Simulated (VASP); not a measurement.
# LaMg2 in VASP: single point with PBEsol

Aim: the single point of LaMg2 with PBEsol.

All numbers are computed with VASP 6.6.1; they aren't measurements. Logs are shortened: lines on timing, memory, paths and dates and some standing lists are left out, and cuts for length are marked.

## (1) The cell of the first run

The cell holds a slab with vacuum, 12 atoms: a = 6.139 Å, b = 6.139 Å, c = 25.145 Å, α = 90.00°, β = 90.00°, γ = 120.00°.

## (2) Single point, PBEsol

INCAR reads:

```
SYSTEM = LaMg2
ALGO = Fast
DIPOL = 0.5 0.5 0.488
EDIFF = 1E-6
ENCUT = 520
GGA = PS
IDIPOL = 3
ISIF = 2
ISMEAR = 0
LASPH = .TRUE.
LCHARG = .TRUE.
LDIPOL = .TRUE.
LELF = .TRUE.
LREAL = .FALSE.
LVACPOTAV = .TRUE.
LVHAR = .TRUE.
LWAVE = .FALSE.
NBANDS = 42
NELM = 80
PREC = Accurate
SIGMA = 0.1
```

KPOINTS reads:

```
k-points
0
G
  6 6 1
  0 0 0
```

POSCAR reads:

```
LaMg2
1.0
    6.1390698644      0.0000000000      0.0000000000
   -3.0695349322      5.3165904582      0.0000000000
    0.0000000000      0.0000000000     25.1453605259
Mg La
8 4
Direct
    0.8333333333      0.1666666667      0.3380345249
    0.8333333333      0.6666666667      0.3380345249
    0.3333333333      0.1666666667      0.3380345249
    0.6666666667      0.3333333333      0.4377055865
    0.4992379591      0.5007620409      0.5383954531
    0.4992379591     -0.0015240818      0.5383954531
    0.0015240818      0.5007620409      0.5383954531
    0.3333333333      0.6666666667      0.6418317897
    0.3333333333      0.6666666667      0.4127878211
    0.0000000000      0.0000000000      0.4626233519
    0.0000000000      0.0000000000      0.6126676037
    0.6666666667      0.3333333333      0.6533085837
```

Potentials or basis: VASP PAW PBE potentials, release 64 (Mg, La).

Command:

```
cat potpaw_PBE.64/Mg/POTCAR potpaw_PBE.64/La/POTCAR > POTCAR
mpirun -np 1 vasp_std > vasp.out
```

OUTCAR:

```text
SYSTEM = LaMg2
   EDIFF = 1E-6
   ENCUT = 520
   GGA = PS
   ISIF = 2
   ISMEAR = 0
   LASPH = .TRUE.
   LREAL = .FALSE.
   NELM = 80
   PREC = Accurate

 ion  position               nearest neighbor table
   1  0.833  0.167  0.338-   3 3.07   3 3.07   2 3.07   2 3.07   4 3.07   9 3.60   9 3.60  10 3.60

   2  0.833  0.667  0.338-   1 3.07   3 3.07   1 3.07   3 3.07   4 3.07   9 3.60   9 3.60  10 3.60

   3  0.333  0.167  0.338-   1 3.07   1 3.07   2 3.07   2 3.07   4 3.07   9 3.60   9 3.60  10 3.60

   4  0.667  0.333  0.438-   1 3.07   3 3.07   2 3.07   7 3.10   6 3.10   5 3.10  10 3.60   9 3.60
                             9 3.60  10 3.60  10 3.60   9 3.60
   5  0.499  0.501  0.538-   7 3.06   6 3.06   7 3.08   6 3.08   4 3.10   8 3.14  12 3.39  11 3.59
                            11 3.59  10 3.61  10 3.61   9 3.62
   6  0.499  0.998  0.538-   5 3.06   7 3.06   7 3.08   5 3.08   4 3.10   8 3.14  12 3.39  11 3.59
                            11 3.59  10 3.61  10 3.61   9 3.62
   7  0.002  0.501  0.538-   5 3.06   6 3.06   5 3.08   6 3.08   4 3.10   8 3.14  12 3.39  11 3.59
                            11 3.59  10 3.61  10 3.61   9 3.62
   8  0.333  0.667  0.642-   7 3.14   6 3.14   5 3.14  12 3.56  12 3.56  12 3.56  11 3.62  11 3.62
                            11 3.62
   9  0.333  0.667  0.413-   4 3.60   4 3.60   2 3.60   2 3.60   3 3.60   1 3.60   3 3.60   1 3.60
                             4 3.60   7 3.62   6 3.62   5 3.62
  10  0.000  0.000  0.463-   4 3.60   4 3.60   4 3.60   3 3.60   2 3.60   1 3.60   6 3.61   6 3.61
                             5 3.61   7 3.61   7 3.61   5 3.61
  11  0.000  0.000  0.613-   6 3.59   6 3.59   5 3.59   7 3.59   5 3.59   7 3.59   8 3.62   8 3.62
                             8 3.62
  12  0.667  0.333  0.653-   7 3.39   6 3.39   5 3.39   8 3.56   8 3.56   8 3.56

  LATTYP: Found a hexagonal cell.
 ALAT       =     6.1390698644
 C/A-ratio  =     4.0959560783

  Lattice vectors:

 A1 = (   6.1390698644,   0.0000000000,   0.0000000000)
 A2 = (  -3.0695349322,   5.3165904582,   0.0000000000)
 A3 = (   0.0000000000,   0.0000000000,  25.1453605259)

Analysis of symmetry for initial positions (statically):
=====================================================================
 Subroutine PRICEL returns:
 Original cell was already a primitive cell.

 Routine SETGRP: Setting up the symmetry group for a
 hexagonal supercell.

 Subroutine GETGRP returns: Found  6 space group operations
 (whereof  6 operations were pure point group operations)
 out of a pool of 24 trial point group operations.

The static configuration has the point symmetry C_3v.

Analysis of symmetry for dynamics (positions and initial velocities):
=====================================================================
 Subroutine PRICEL returns:
 Original cell was already a primitive cell.

 Routine SETGRP: Setting up the symmetry group for a
 hexagonal supercell.

 Subroutine GETGRP returns: Found  6 space group operations
 (whereof  6 operations were pure point group operations)
 out of a pool of 24 trial point group operations.

The dynamic configuration has the point symmetry C_3v.

 Subroutine INISYM returns: Found  6 space group operations
 (whereof  6 operations are pure point group operations),
 and found     1 'primitive' translations

----------------------------------------------------------------------------------------

                                     Primitive cell

  volume of cell :     820.7174

  direct lattice vectors                    reciprocal lattice vectors
     6.139069864  0.000000000  0.000000000     0.162891126  0.094045235  0.000000000
    -3.069534932  5.316590458  0.000000000     0.000000000  0.188090470  0.000000000
     0.000000000  0.000000000 25.145360526     0.000000000  0.000000000  0.039768768

  length of vectors
     6.139069864  6.139069864 25.145360526     0.188090470  0.188090470  0.039768768

  position of ions in fractional coordinates (direct lattice)
     0.833333333  0.166666667  0.338034525
     0.833333333  0.666666667  0.338034525
     0.333333333  0.166666667  0.338034525
     0.666666667  0.333333333  0.437705587
     0.499237959  0.500762041  0.538395453
[... 34 lines left out ...]
     0.027148521  0.015674206  0.000000000     0.166666667  0.000000000  0.000000000
     0.000000000  0.031348412  0.000000000     0.000000000  0.166666667  0.000000000
     0.000000000  0.000000000  0.039768768     0.000000000  0.000000000  1.000000000

  Length of vectors
     0.031348412  0.031348412  0.039768768

  Shift w.r.t. Gamma in fractional coordinates (k-lattice)
     0.000000000  0.000000000  0.000000000

 Subroutine IBZKPT returns following result:
 ===========================================

 Found      7 irreducible k-points:

 Following reciprocal coordinates:
            Coordinates               Weight
  0.000000  0.000000  0.000000      1.000000
  0.166667  0.000000  0.000000      6.000000
  0.333333  0.000000  0.000000      6.000000
  0.500000  0.000000  0.000000      3.000000
  0.166667  0.166667  0.000000      6.000000
  0.333333  0.166667  0.000000     12.000000
  0.333333  0.333333  0.000000      2.000000
   k-points           NKPTS =      7   k-points in BZ     NKDIM =      7   number of bands    NBANDS=     42
   number of dos      NEDOS =    301   number of ions     NIONS =     12
   total plane-waves  NPLWV = 442368
   dimension x,y,z NGX =    48 NGY =   48 NGZ =  192
   dimension x,y,z NGXF=    96 NGYF=   96 NGZF=  384
   ions per type =               8   4
   NGX,Y,Z   is equivalent  to a cutoff of  13.00, 13.00, 12.69 a.u.
   NGXF,Y,Z  is equivalent  to a cutoff of  26.00, 26.00, 25.39 a.u.
 SYSTEM =  LaMg2
   PREC   = accura    normal or accurate (medium, high low for compatibility)
   ISTART =      0    job   : 0-new  1-cont  2-samecut
   ICHARG =      2    charge: 1-file 2-atom 10-const
   ISPIN  =      1    spin polarized calculation?
   LNONCOLLINEAR =      F non collinear calculations
   LSORBIT =      F    spin-orbit coupling
   LASPH  =      T    aspherical Exc in radial PAW
   ENCUT  =  520.0 eV  38.22 Ry    6.18 a.u.  11.41 11.41 46.75*2*pi/ulx,y,z
   NELM   =     80;   NELMIN=  2; NELMDL= -5     # of ELM steps
   EDIFF  = 0.1E-05   stopping-criterion for ELM
   LREAL  =      F    real-space projection
   EDIFFG = 0.1E-04   stopping-criterion for IOM
   NSW    =      0    number of steps for IOM
   IBRION =     -1    ionic relax: 0-MD 1-quasi-New 2-CG
   NFREE  =      0    steps in history (QN), initial steepest desc. (CG)
   ISIF   =      2    stress and relaxation
   ISYM   =      2    0-nonsym 1-usesym 2-fastsym
   POTIM  = 0.5000    time-step for ionic-motion
   TEBEG  =    0.0;   TEEND  =   0.0 temperature during run
   PSTRESS=    0.0 pullay stress
   NELECT =      60.0000    total number of electrons
   NUPDOWN=      -1.0000    fix difference up-down
   EMIN   =  10.00;   EMAX   =-10.00  energy-range for DOS
   EFERMI =   0.00;   METHOD = LEGACY
   ISMEAR =     0;   SIGMA  =   0.10  broadening in eV -4-tet -1-fermi 0-gaus
   EFERMI_NEDOS =   21; number of points for ismear=-14 and -15
   IALGO  =     68    algorithm
   IMIX   =      4    mixing-type and parameters
     AMIX     =   0.40;   BMIX     =  1.00
     AMIX_MAG =   1.60;   BMIX_MAG =  1.00
  volume/ion in A,a.u.               =      68.39       461.54
  Fermi-wavevector in a.u.,A,eV,Ry     =   0.684532  1.293579  6.375481  0.468585
  Thomas-Fermi vector in A             =   1.764213
   LORBIT       =      0    0 simple, 1 ext, 2 COOP (PROOUT), +10 PAW based schemes
   GGA     = PS    functional components
   LHFCALC =     F    Hartree Fock is set to
   AEXX    =    0.0000 exact exchange contribution
   IVDW    =     0    specifies the selected vdW correction
   LEPSILON=     F    determine dielectric tensor
   LRPA    =     F    only Hartree local field effects (RPA)
 non-spin polarized calculation
 RMM-DIIS sequential band-by-band and
 Gauss-broadening in eV      SIGMA  =   0.10
  energy-cutoff  :      520.00
  volume of cell :      820.72
 maximum number of plane-waves:     22197
 NGX is ok and might be reduce to    48
   NGX = 23   NGY = 23   NGZ = 93

 dipolmoment           0.000000      0.000000      0.018115 electrons x Angstroem

 number of electron      60.0000005 magnetization

 dipolmoment           0.000000      0.000000     -0.112528 electrons x Angstroem

 Free energy of the ion-electron system (eV)
  ---------------------------------------------------
  ext. energy  EPLUGINS =         0.00000000
  ---------------------------------------------------
  free energy    TOTEN  =       -32.77390792 eV

  energy without entropy =      -32.70742277  energy(sigma->0) =      -32.74066534

 E-fermi :  -0.1107     XC(G=0):  -4.3828

 val. band max:       -0.1115363972   @ k =   0.3333   0.0000   0.0000
 cond. band min:      -0.0617219034   @ k =   0.1667   0.1667   0.0000
 fundamental gap:      0.0498144938
 Fermi energy:        -0.1106914769

 k-point     1 :       0.0000    0.0000    0.0000
  band No.  band energies     occupation
      1     -33.4092      2.00000
      2     -33.0459      2.00000
      3     -33.0218      2.00000
      4     -32.9303      2.00000
      5     -17.1716      2.00000
      6     -17.1716      2.00000
[... 304 lines left out ...]
     41       1.5209      0.00000
     42       1.7210      0.00000

------------------------ aborting loop because EDIFF is reached ----------------------------------------

  FORCE on cell =-STRESS in cart. coord.  units (eV):
  Direction    XX          YY          ZZ          XY          YZ          ZX
  --------------------------------------------------------------------------------------
  -------------------------------------------------------------------------------------
  Total       -2.8040542     -2.8040542     -0.4229511      0.0000000      0.0000000      0.0000000
  in kB       -5.4739817     -5.4739817     -0.8256711      0.0000000      0.0000000      0.0000000
  external PRESSURE =      -3.9245448 kB  Pullay stress =       0.0000000 kB

 VOLUME and BASIS-vectors are now :
 -----------------------------------------------------------------------------
  energy-cutoff  :      520.00
  volume of cell :      820.72
      direct lattice vectors                 reciprocal lattice vectors
     6.139069864  0.000000000  0.000000000     0.162891126  0.094045235  0.000000000
    -3.069534932  5.316590458  0.000000000     0.000000000  0.188090470  0.000000000
     0.000000000  0.000000000 25.145360526     0.000000000  0.000000000  0.039768768

 POSITION                                       TOTAL-FORCE (eV/Angst)
 -----------------------------------------------------------------------------------
      4.60430      0.88610      8.50000        -0.063722      0.036790      0.057442
      3.06953      3.54439      8.50000         0.000000     -0.073580      0.057442
      1.53477      0.88610      8.50000         0.063722      0.036790      0.057442
      3.06953      1.77220     11.00626         0.000000      0.000000     -0.008850
      1.52775      2.66235     13.53815        -0.008879      0.005127     -0.008568
      0.00000      5.30849     13.53815         0.000000     -0.010253     -0.008568
     -1.52775      2.66235     13.53815         0.008879      0.005127     -0.008568
     -0.00000      3.54439     16.13909         0.000000      0.000000      0.002032
     -0.00000      3.54439     10.37970         0.000000      0.000000     -0.017533
      0.00000      0.00000     11.63283         0.000000      0.000000     -0.155382
      0.00000      0.00000     15.40575         0.000000      0.000000      0.014468
      3.06953      1.77220     16.42768         0.000000      0.000000      0.018643
 -----------------------------------------------------------------------------------
    total drift:                               -0.000000      0.000000     -0.007167

  FREE ENERGIE OF THE ION-ELECTRON SYSTEM (eV)
  ---------------------------------------------------
  free  energy   TOTEN  =       -32.7739079194 eV

  energy  without entropy=      -32.7074227665  energy(sigma->0) =      -32.74066534

 vacuum level on the upper side and lower side of the slab         3.116         3.740
```

It took 27 min on 1 thread of Intel Xeon 6975P-C (Granite Rapids), shared host; peak memory 0.98 GiB.

Results:

```
Free energy            : -32.7739 eV
Largest force          : 0.155 eV/Å
Band gap on the k mesh : zero (bands 30 and 31 overlap by 0.46 eV)
```

Forces in eV/Å, atoms in the order of the input:
```
Mg  -0.064  0.037  0.057
Mg   0.000 -0.074  0.057
Mg   0.064  0.037  0.057
Mg   0.000  0.000 -0.009
Mg  -0.009  0.005 -0.009
Mg   0.000 -0.010 -0.009
Mg   0.009  0.005 -0.009
Mg   0.000  0.000  0.002
La   0.000  0.000 -0.018
La   0.000  0.000 -0.155
La   0.000  0.000  0.014
La   0.000  0.000  0.019
```

Levels at points of the mesh, in eV from the Fermi level:
```csv
k point,band 28,band 29,band 30,band 31,band 32,band 33
"(0.00, 0.00, 0.00)",-0.44,-0.36,-0.28,-0.28,0.23,0.25
"(0.50, 0.00, 0.00)",-0.18,-0.17,-0.09,0.08,0.30,0.41
```

Caveat: the PAW data sets were made with another functional, which shifts forces and pressure a little; spin-orbit coupling is left out, which moves the levels of the heavy elements.

The gap in the log of VASP goes by the Fermi energy; the results here count the filled bands.